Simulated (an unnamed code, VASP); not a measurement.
# SnGe in two plane-wave programs, part 2 of 3

Wanted: the spread between two codes on one cell, functional and k mesh. The cell is generated by rule, not measured, and may not be a known phase. The cell is taken from a series of runs on this material, whose earlier steps may have relaxed, scaled, displaced or heated it; both programs get it as it stands.

VASP 6.6.1 and the unnamed code.

So far: The structure; the unnamed code: zone-centre phonons, LDA.

## Step 3: VASP: zone-centre phonons, LDA

Level of this step: LDA; plane waves and PAW (Sn_d, Ge_d); invented cell (VASP).

The same cell, functional (in two slightly different forms), mesh and smearing now go to VASP, with its own data sets.

Lines of VASP's logs that name or quote its potential files are left out.

File INCAR:

```
SYSTEM = SnGe
PREC = Accurate
ENCUT = 500
EDIFF = 1E-08
NELM = 120
ISMEAR = 1
SIGMA = 0.2
LREAL = .FALSE.
ALGO = Normal
GGA = PW92
NBANDS = 34
LORBIT = 11
LWAVE = .FALSE.
LCHARG = .FALSE.
ISIF = 2
IBRION = 8
LASPH = .TRUE.
GGA_COMPAT = .FALSE.
KPAR = 2
```

File POSCAR:

```
SnGe
1.0
    4.6708058325      0.0000000000      0.0000000000
   -2.3354029162      4.0450365071      0.0000000000
    0.0000000000      0.0000000000      5.7245956102
Sn Ge
2 2
Direct
    0.3333333334      0.6666666668      0.2500000000
    0.6666666668      0.3333333334      0.7500000000
    0.6666666668      0.3333333334      0.2500000000
    0.3333333334      0.6666666668      0.7500000000
```

File KPOINTS:

```
Automatic mesh
0
Gamma
12 12 8
0 0 0
```

PAW data sets: Sn_d and Ge_d (LDA family, release 64).

Command:

```console
mpirun -np 2 vasp_std
```

The program printed:

```text
[banner, memory and clock lines left out]
running    2 mpi-ranks, on    1 nodes
 distrk:  each k-point on    1 cores,    2 groups
 distr:  one band on    1 cores,    1 groups

 POSCAR found type information on POSCAR SnGe
 POSCAR found :  2 types and       4 ions
|                                                                             |
|               ----> ADVICE to this user running VASP <----                  |
|                                                                             |
|     You enforced a specific xc type in the INCAR file but a different       |
|     [... a line on the potential file left out ...]
|     I HOPE YOU KNOW WHAT YOU ARE DOING!                                     |
|                                                                             |

 LDA part: xc-table for (Slater(with rela. corr.)+PW92), standard interpolation
 POSCAR, INCAR and KPOINTS ok, starting setup
 FFT: planning ... GRIDC
 FFT: planning ... GRID_SOFT
 FFT: planning ... GRID
 WAVECAR not read
 entering main loop
       N       E                     dE             d eps       ncg     rms          rms(c)
DAV:   1     0.512383332051E+03    0.51238E+03   -0.28688E+04  7192   0.348E+03
DAV:   2     0.764653094780E+02   -0.43592E+03   -0.42954E+03  6460   0.747E+02
DAV:   3    -0.131673983940E+02   -0.89633E+02   -0.88631E+02  7368   0.232E+02
DAV:   4    -0.185031694262E+02   -0.53358E+01   -0.53097E+01  7438   0.636E+01
DAV:   5    -0.186259596054E+02   -0.12279E+00   -0.12275E+00  8198   0.102E+01    0.395E+00
DAV:   6    -0.184509577475E+02    0.17500E+00   -0.19827E-01  8406   0.386E+00    0.221E+00
DAV:   7    -0.183878695424E+02    0.63088E-01   -0.14731E-01  7316   0.261E+00    0.309E-01
DAV:   8    -0.183859396013E+02    0.19299E-02   -0.17370E-02  7418   0.149E+00    0.840E-02
DAV:   9    -0.183860743388E+02   -0.13474E-03   -0.14735E-03  7654   0.368E-01    0.457E-02
DAV:  10    -0.183860996196E+02   -0.25281E-04   -0.21317E-04  8782   0.161E-01    0.138E-02
DAV:  11    -0.183860969061E+02    0.27135E-05   -0.45370E-05  7814   0.949E-02    0.481E-03
DAV:  12    -0.183860970608E+02   -0.15472E-06   -0.66096E-06  7846   0.270E-02    0.164E-03
DAV:  13    -0.183860970538E+02    0.69849E-08   -0.75076E-07  8278   0.131E-02    0.906E-04
DAV:  14    -0.183860970644E+02   -0.10634E-07   -0.72522E-08  7778   0.236E-03    0.260E-04
DAV:  15    -0.183860970648E+02   -0.33288E-09   -0.49020E-09  3768   0.693E-04
   1 F= -.18386097E+02 E0= -.18385219E+02  d E =-.263394E-02
 Linear response reoptimize wavefunctions to high precision
DAV:   1    -0.183860970647E+02    0.43656E-10   -0.11018E-09  3858   0.458E-04
DAV:   2    -0.183860970647E+02   -0.32742E-10   -0.28947E-10  3622   0.169E-04
 Linear response DOF=           4
 Linear response progress:
  Degree of freedom:   1/  4
       N       E                     dE             d eps       ncg     rms          rms(c)
RMM:   1    -0.218278421049E+00   -0.21828E+00    0.57147E-01 30034   0.763E+00
RMM:   2    -0.224020715273E+00   -0.57423E-02   -0.23272E-02 41823   0.101E+00    0.823E-02
RMM:   3    -0.224263457693E+00   -0.24274E-03   -0.37720E-03 46115   0.464E-01    0.284E-02
RMM:   4    -0.224258232728E+00    0.52250E-05   -0.85217E-04 48948   0.230E-01    0.161E-02
RMM:   5    -0.224260230717E+00   -0.19980E-05   -0.23194E-04 48320   0.110E-01    0.883E-03
RMM:   6    -0.224270374952E+00   -0.10144E-04   -0.58230E-05 50194   0.584E-02    0.471E-03
RMM:   7    -0.224280787511E+00   -0.10413E-04   -0.17159E-05 49650   0.250E-02    0.170E-03
RMM:   8    -0.224284481760E+00   -0.36942E-05   -0.60348E-06 49590   0.127E-02    0.826E-04
RMM:   9    -0.224288219796E+00   -0.37380E-05   -0.29177E-06 50386   0.639E-03    0.279E-04
RMM:  10    -0.224286993140E+00    0.12267E-05   -0.18294E-06 49268   0.299E-03    0.567E-04
RMM:  11    -0.224288533014E+00   -0.15399E-05   -0.93675E-07 50317   0.156E-03    0.238E-04
RMM:  12    -0.224288585535E+00   -0.52521E-07   -0.58368E-07 49389   0.792E-04    0.323E-04
RMM:  13    -0.224290183364E+00   -0.15978E-05   -0.39918E-07 47058   0.482E-04    0.246E-05
RMM:  14    -0.224289766460E+00    0.41690E-06   -0.28650E-07 46016   0.304E-04    0.626E-05
RMM:  15    -0.224289884847E+00   -0.11839E-06   -0.16682E-07 49812   0.214E-04    0.404E-05
RMM:  16    -0.224290013077E+00   -0.12823E-06   -0.11948E-07 48077   0.168E-04    0.160E-05
RMM:  17    -0.224290051210E+00   -0.38133E-07   -0.80387E-08 47544   0.144E-04    0.155E-05
RMM:  18    -0.224290127152E+00   -0.75943E-07   -0.56095E-08 46748   0.130E-04    0.410E-07
RMM:  19    -0.224290125168E+00    0.19841E-08   -0.47116E-08 42948   0.121E-04    0.459E-07
 first order change of Fermi-energy  -0.16761E-04
 force on displaced ion       1 direction 1 :  -6.603  -0.001   0.000
 Linear response progress:
  Degree of freedom:   2/  4
       N       E                     dE             d eps       ncg     rms          rms(c)
RMM:   1    -0.222883973573E+00   -0.22288E+00    0.71923E-01 10670   0.787E+00
RMM:   2    -0.229239726117E+00   -0.63558E-02   -0.21943E-02 16002   0.854E-01    0.664E-02
RMM:   3    -0.229487483443E+00   -0.24776E-03   -0.28381E-03 16166   0.349E-01    0.244E-02
RMM:   4    -0.229521540335E+00   -0.34057E-04   -0.35661E-04 17560   0.148E-01    0.174E-02
RMM:   5    -0.229552081522E+00   -0.30541E-04   -0.86154E-05 16719   0.757E-02    0.408E-03
RMM:   6    -0.229546217249E+00    0.58643E-05    0.31272E-05 16191   0.374E-02    0.188E-03
RMM:   7    -0.229551782806E+00   -0.55656E-05   -0.12278E-05 17034   0.195E-02    0.163E-03
RMM:   8    -0.229549838891E+00    0.19439E-05    0.14714E-05 16200   0.105E-02    0.975E-04
RMM:   9    -0.229553413397E+00   -0.35745E-05   -0.91943E-06 17473   0.557E-03    0.467E-04
RMM:  10    -0.229552322129E+00    0.10913E-05   -0.14548E-09 16598   0.273E-03    0.122E-04
RMM:  11    -0.229552634899E+00   -0.31277E-06   -0.25232E-06 17282   0.142E-03    0.187E-04
RMM:  12    -0.229552462630E+00    0.17227E-06   -0.41128E-07 16620   0.754E-04    0.102E-04
RMM:  13    -0.229552465490E+00   -0.28597E-08   -0.31136E-07 16419   0.440E-04    0.156E-04
RMM:  14    -0.229552654119E+00   -0.18863E-06   -0.17892E-07 16119   0.283E-04    0.628E-05
RMM:  15    -0.229552660380E+00   -0.62607E-08   -0.11918E-07 17067   0.188E-04    0.171E-05
RMM:  16    -0.229552663848E+00   -0.34686E-08   -0.67438E-08 17908   0.141E-04    0.149E-05
 first order change of Fermi-energy  -0.61847E-04
 force on displaced ion       1 direction 3 :   0.000   0.000  -2.416
 Linear response progress:
  Degree of freedom:   3/  4
       N       E                     dE             d eps       ncg     rms          rms(c)
RMM:   1    -0.191625985585E+00   -0.19163E+00    0.76028E+00 35962   0.347E+01
RMM:   2    -0.199347993643E+00   -0.77220E-02   -0.15178E-02 43495   0.765E-01    0.565E-02
RMM:   3    -0.199518085095E+00   -0.17009E-03   -0.13935E-03 47640   0.241E-01    0.325E-02
RMM:   4    -0.199577046577E+00   -0.58961E-04   -0.19589E-04 48509   0.921E-02    0.504E-03
RMM:   5    -0.199593815954E+00   -0.16769E-04   -0.33739E-05 46841   0.330E-02    0.295E-03
RMM:   6    -0.199610387594E+00   -0.16572E-04   -0.43699E-06 47857   0.124E-02    0.886E-04
RMM:   7    -0.199614364621E+00   -0.39770E-05   -0.24042E-06 47288   0.518E-03    0.441E-04
RMM:   8    -0.199615709957E+00   -0.13453E-05   -0.31878E-06 48368   0.253E-03    0.149E-04
RMM:   9    -0.199616543082E+00   -0.83313E-06   -0.35871E-06 48775   0.126E-03    0.558E-05
RMM:  10    -0.199616750076E+00   -0.20699E-06   -0.25683E-06 50232   0.690E-04    0.247E-05
RMM:  11    -0.199617138801E+00   -0.38872E-06   -0.16967E-06 47966   0.401E-04    0.149E-05
RMM:  12    -0.199617049102E+00    0.89699E-07   -0.12745E-06 49198   0.251E-04    0.156E-05
RMM:  13    -0.199617078112E+00   -0.29009E-07   -0.88858E-07 50512   0.173E-04    0.175E-05
RMM:  14    -0.199617009800E+00    0.68312E-07   -0.64033E-07 48438   0.134E-04    0.322E-05
RMM:  15    -0.199617301050E+00   -0.29125E-06   -0.41963E-07 49746   0.128E-04    0.118E-05
RMM:  16    -0.199617303406E+00   -0.23568E-08   -0.26329E-07 51419   0.968E-05    0.113E-05
RMM:  17    -0.199617307983E+00   -0.45766E-08   -0.18149E-07 49718   0.846E-05    0.109E-05
RMM:  18    -0.199617228068E+00    0.79915E-07   -0.12505E-07 49907   0.847E-05    0.183E-06
RMM:  19    -0.199617221071E+00    0.69975E-08   -0.89349E-08 50271   0.774E-05    0.334E-06
 first order change of Fermi-energy  -0.30425E-04
 force on displaced ion       3 direction 1 :  -6.496  -0.002   0.000
 Linear response progress:
  Degree of freedom:   4/  4
       N       E                     dE             d eps       ncg     rms          rms(c)
RMM:   1    -0.195027541587E+00   -0.19503E+00    0.78520E+00 12615   0.349E+01
RMM:   2    -0.203327350559E+00   -0.82998E-02   -0.16853E-02 16637   0.685E-01    0.502E-02
RMM:   3    -0.203492142958E+00   -0.16479E-03   -0.13794E-03 16953   0.202E-01    0.271E-02
RMM:   4    -0.203594991630E+00   -0.10285E-03   -0.17005E-04 17494   0.703E-02    0.929E-03
RMM:   5    -0.203622283505E+00   -0.27292E-04   -0.40391E-05 16295   0.253E-02    0.244E-03
RMM:   6    -0.203633967372E+00   -0.11684E-04    0.10180E-06 16549   0.936E-03    0.849E-04
RMM:   7    -0.203634535389E+00   -0.56802E-06   -0.30758E-06 16557   0.406E-03    0.380E-04
RMM:   8    -0.203636904394E+00   -0.23690E-05   -0.40600E-06 16748   0.194E-03    0.158E-04
RMM:   9    -0.203636666333E+00    0.23806E-06   -0.23836E-06 16932   0.983E-04    0.108E-04
RMM:  10    -0.203636978594E+00   -0.31226E-06   -0.24375E-06 17367   0.522E-04    0.469E-05
RMM:  11    -0.203636997645E+00   -0.19051E-07   -0.81459E-07 17073   0.304E-04    0.249E-05
RMM:  12    -0.203637095886E+00   -0.98240E-07   -0.72918E-07 17440   0.194E-04    0.106E-05
RMM:  13    -0.203637158158E+00   -0.62272E-07   -0.63497E-07 17834   0.137E-04    0.108E-05
RMM:  14    -0.203637025815E+00    0.13234E-06   -0.17851E-07 16757   0.109E-04    0.266E-05
[...]
RMM:  23    -0.203637248830E+00    0.21850E-07    0.22482E-07 12471   0.628E-05    0.822E-07
RMM:  24    -0.203637274242E+00   -0.25412E-07   -0.58217E-08 12156   0.625E-05    0.767E-07
RMM:  25    -0.203637244718E+00    0.29524E-07    0.29533E-07 11860   0.623E-05    0.692E-07
RMM:  26    -0.203637283986E+00   -0.39268E-07   -0.12128E-07 11749   0.621E-05    0.654E-07
RMM:  27    -0.203637245521E+00    0.38465E-07    0.30617E-07 11943   0.620E-05    0.547E-07
RMM:  28    -0.203637287982E+00   -0.42461E-07   -0.12015E-07 12053   0.619E-05    0.394E-07
RMM:  29    -0.203637251048E+00    0.36934E-07    0.28202E-07 12520   0.619E-05    0.110E-07
RMM:  30    -0.203637284841E+00   -0.33793E-07   -0.62319E-08 11638   0.618E-05    0.141E-08
 first order change of Fermi-energy   0.14477E-03
 force on displaced ion       3 direction 3 :  -0.000   0.000  -2.050
 Linear response finished
```

[end of part 2 of 3]

[Lines on the potential files, build, host, timing and source positions are cut from VASP's logs without a mark.]

[Logs are printed without paths, hosts, clocks, repeated set-up lines and the standing remarks that a program may print on its own settings, such as how far it seeks lower states.]

[Hosts, paths, dates, database ids (printed as entryN), source tags and the programs' standing remarks are cut or masked in the printed files.]

[VASP runs that did not converge can be left out without a line of their own.]
